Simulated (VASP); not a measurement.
Level of theory: PBE GGA with D3 dispersion (Becke-Johnson damping), VASP's PBE PAW potentials (set 64) (plane waves; VASP).

A VASP calculation is set up with these files.

**KPOINTS**
```
Regular mesh
0
Gamma
4 4 1
```

POSCAR:
```
WS2 slab of WS2/Ag
1
    8.3341170000     0.0000000000     0.0000000000
   -4.1670580000     7.2175570000     0.0000000000
    0.0000000000     0.0000000000    18.1539200000
W S
7 14
Direct
  0.2380950000   0.0476190000   0.5000000000
  0.3809520000   0.4761900000   0.5000000000
  0.5238100000   0.9047620000   0.5000000000
  0.6666670000   0.3333330000   0.5000000000
  0.8095240000   0.7619050000   0.5000000000
  0.9523810000   0.1904760000   0.5000000000
  0.0952380000   0.6190480000   0.5000000000
  0.1904760000   0.2380950000   0.5868660000
  0.1904760000   0.2380950000   0.4131340000
  0.3333330000   0.6666670000   0.5868660000
  0.3333330000   0.6666670000   0.4131340000
  0.4761900000   0.0952380000   0.5868660000
  0.4761900000   0.0952380000   0.4131340000
  0.6190480000   0.5238100000   0.5868660000
  0.6190480000   0.5238100000   0.4131340000
  0.7619050000   0.9523810000   0.5868660000
  0.7619050000   0.9523810000   0.4131340000
  0.9047620000   0.3809520000   0.5868660000
  0.9047620000   0.3809520000   0.4131340000
  0.0476190000   0.8095240000   0.5868660000
  0.0476190000   0.8095240000   0.4131340000
```

### INCAR
```
ALGO  =  Normal
DIPOL  =  0.5 0.5 0.5
EDIFF  =  1E-6
ENCUT  =  350
GGA  =  PE
IDIPOL  =  3
ISMEAR  =  0
IVDW  =  12
LASPH  =  T
LCHARG  =  F
LDIPOL  =  T
LMAXMIX  =  6
LORBIT  =  11
LREAL  =  Auto
LVHAR  =  T
LWAVE  =  F
NELM  =  100
NELMIN  =  4
PREC  =  Normal
SIGMA  =  0.05
SYMPREC  =  1E-4
SYSTEM  =  WS2 slab of WS2/Ag
```

POTCAR, in this order: W S (PBE.64 set). Program: vasp_std. Read from the step before: WAVECAR.

Output

**OUTCAR**
```
 ion  position               nearest neighbor table
   1  0.238  0.048  0.500-   8 2.41   9 2.41  12 2.41  13 2.41  20 2.41  21 2.41   6 3.15   7 3.15
                             2 3.15   5 3.15   4 3.15   3 3.15
   2  0.381  0.476  0.500-   8 2.41   9 2.41  14 2.41  15 2.41  10 2.41  11 2.41   1 3.15   6 3.15
                             7 3.15   3 3.15   4 3.15   5 3.15
   3  0.524  0.905  0.500-  16 2.41  17 2.41  10 2.41  11 2.41  12 2.41  13 2.41   5 3.15   4 3.15
                             6 3.15   2 3.15   7 3.15   1 3.15
   4  0.667  0.333  0.500-  18 2.41  19 2.41  12 2.41  13 2.41  14 2.41  15 2.41   6 3.15   3 3.15
                             7 3.15   1 3.15   2 3.15   5 3.15
   5  0.810  0.762  0.500-  16 2.41  17 2.41  20 2.41  21 2.41  14 2.41  15 2.41   7 3.15   3 3.15
                             6 3.15   1 3.15   4 3.15   2 3.15
   6  0.952  0.190  0.500-  18 2.41  19 2.41   8 2.41   9 2.41  16 2.41  17 2.41   1 3.15   4 3.15
                             5 3.15   2 3.15   3 3.15   7 3.15
   7  0.095  0.619  0.500-  20 2.41  21 2.41  10 2.41  11 2.41  18 2.41  19 2.41   5 3.15   1 3.15
                             4 3.15   2 3.15   3 3.15   6 3.15
   8  0.190  0.238  0.587-   1 2.41   6 2.41   2 2.41
   9  0.190  0.238  0.413-   1 2.41   6 2.41   2 2.41
  10  0.333  0.667  0.587-   7 2.41   3 2.41   2 2.41
  11  0.333  0.667  0.413-   7 2.41   3 2.41   2 2.41
  12  0.476  0.095  0.587-   1 2.41   4 2.41   3 2.41
  13  0.476  0.095  0.413-   1 2.41   4 2.41   3 2.41
  14  0.619  0.524  0.587-   5 2.41   2 2.41   4 2.41
  15  0.619  0.524  0.413-   5 2.41   2 2.41   4 2.41
  16  0.762  0.952  0.587-   5 2.41   3 2.41   6 2.41
  17  0.762  0.952  0.413-   5 2.41   3 2.41   6 2.41
  18  0.905  0.381  0.587-   6 2.41   4 2.41   7 2.41
  19  0.905  0.381  0.413-   6 2.41   4 2.41   7 2.41
  20  0.048  0.810  0.587-   7 2.41   5 2.41   1 2.41
  21  0.048  0.810  0.413-   7 2.41   5 2.41   1 2.41
  LATTYP: Found a hexagonal cell.
 ALAT       =     8.3341170000
 C/A-ratio  =     2.1782655559
 Subroutine PRICEL returns following result:
  LATTYP: Found a hexagonal cell.
 ALAT       =     3.1500048075
 C/A-ratio  =     5.7631404107
 Subroutine GETGRP returns: Found  6 space group operations
The static configuration has the point symmetry C_3h.
The dynamic configuration has the point symmetry C_3h.
 Subroutine INISYM returns: Found  6 space group operations
...
```

OSZICAR:
```
       N       E                     dE             d eps       ncg     rms          rms(c)
DAV:   1    -0.165947579273E+03   -0.16595E+03   -0.13424E-06   536   0.354E-03    0.382E-03
DAV:   2    -0.165947579008E+03    0.26502E-06   -0.59890E-07   456   0.361E-03    0.216E-03
DAV:   3    -0.165947579031E+03   -0.23312E-07   -0.16031E-07   432   0.128E-03    0.425E-04
DAV:   4    -0.165947579047E+03   -0.15403E-07   -0.41135E-08   432   0.734E-04
   1 F= -.17250934E+03 E0= -.17250934E+03  d E =-.111892E-10
```

### OUTCAR
```
------------------------ aborting loop because EDIFF is reached ----------------------------------------
 Edisp (eV)   -6.56177
  FORCE on cell =-STRESS in cart. coord.  units (eV):
  Direction    XX          YY          ZZ          XY          YZ          ZX
  --------------------------------------------------------------------------------------
  Total       0.43934     0.43934    -0.71681     0.00000    -0.00000     0.00000
  in kB       0.64460     0.64460    -1.05170     0.00000    -0.00000     0.00000
  external pressure =        0.08 kB  Pullay stress =        0.00 kB
  volume of cell :     1091.99
      direct lattice vectors                 reciprocal lattice vectors
     8.334117000  0.000000000  0.000000000     0.119988716  0.069275510  0.000000000
    -4.167058000  7.217557000  0.000000000     0.000000000  0.138551036  0.000000000
     0.000000000  0.000000000 18.153920000     0.000000000  0.000000000  0.055084522
 POSITION                                       TOTAL-FORCE (eV/Angst)
 -----------------------------------------------------------------------------------
      1.78588      0.34369      9.07696         0.000000      0.000000     -0.000000
      1.19059      3.43693      9.07696        -0.000000      0.000000     -0.000000
      0.59530      6.53017      9.07696        -0.000000      0.000000     -0.000000
      4.16706      2.40585      9.07696         0.000000      0.000000     -0.000000
      3.57177      5.49909      9.07696        -0.000000      0.000000     -0.000000
      7.14353      1.37477      9.07696        -0.000000      0.000000     -0.000000
     -1.78588      4.46801      9.07696        -0.000000      0.000000     -0.000000
      0.59529      1.71846     10.65392         0.000000     -0.000000     -0.001365
      0.59529      1.71846      7.50000         0.000000     -0.000000      0.001365
     -0.00000      4.81171     10.65392         0.000000     -0.000000     -0.001365
     -0.00000      4.81171      7.50000         0.000000      0.000000      0.001365
      3.57176      0.68739     10.65392        -0.000000     -0.000000     -0.001365
      3.57176      0.68739      7.50000         0.000000      0.000000      0.001365
      2.97647      3.78063     10.65392        -0.000000     -0.000000     -0.001365
      2.97647      3.78063      7.50000         0.000000     -0.000000      0.001365
      2.38118      6.87386     10.65392         0.000000     -0.000000     -0.001365
      2.38118      6.87386      7.50000         0.000000     -0.000000      0.001365
      5.95294      2.74954     10.65392        -0.000000     -0.000000     -0.001365
      5.95294      2.74954      7.50000         0.000000      0.000000      0.001365
     -2.97647      5.84279     10.65392        -0.000000      0.000000     -0.001365
     -2.97647      5.84279      7.50000         0.000000      0.000000      0.001365
 -----------------------------------------------------------------------------------
    total drift:                                0.004538     -0.002362     -0.000000
  FREE ENERGIE OF THE ION-ELECTRON SYSTEM (eV)
  ---------------------------------------------------
  free  energy   TOTEN  =      -172.5093448080 eV

  energy  without entropy=     -172.5093448080  energy(sigma->0) =     -172.50934481

 total charge

# of ion       s       p       d       tot
------------------------------------------
    1        0.568   0.722   4.278   5.569
    2        0.568   0.722   4.278   5.569
    3        0.568   0.722   4.278   5.569
    4        0.568   0.722   4.278   5.569
    5        0.568   0.722   4.278   5.569
    6        0.568   0.722   4.278   5.569
    7        0.568   0.722   4.278   5.569
    8        1.359   2.363   0.000   3.722
    9        1.359   2.363   0.000   3.722
   10        1.359   2.363   0.000   3.722
   11        1.359   2.363   0.000   3.722
   12        1.359   2.363   0.000   3.722
   13        1.359   2.363   0.000   3.722
   14        1.359   2.363   0.000   3.722
   15        1.359   2.363   0.000   3.722
   16        1.359   2.363   0.000   3.722
   17        1.359   2.363   0.000   3.722
   18        1.359   2.363   0.000   3.722
   19        1.359   2.363   0.000   3.722
   20        1.359   2.363   0.000   3.722
   21        1.359   2.363   0.000   3.722
--------------------------------------------------
tot         23.011  38.129  29.949  91.088
```
(Selected blocks of OUTCAR.)

The cell is a thin slab with vacuum, built from WS2 (2H layered).
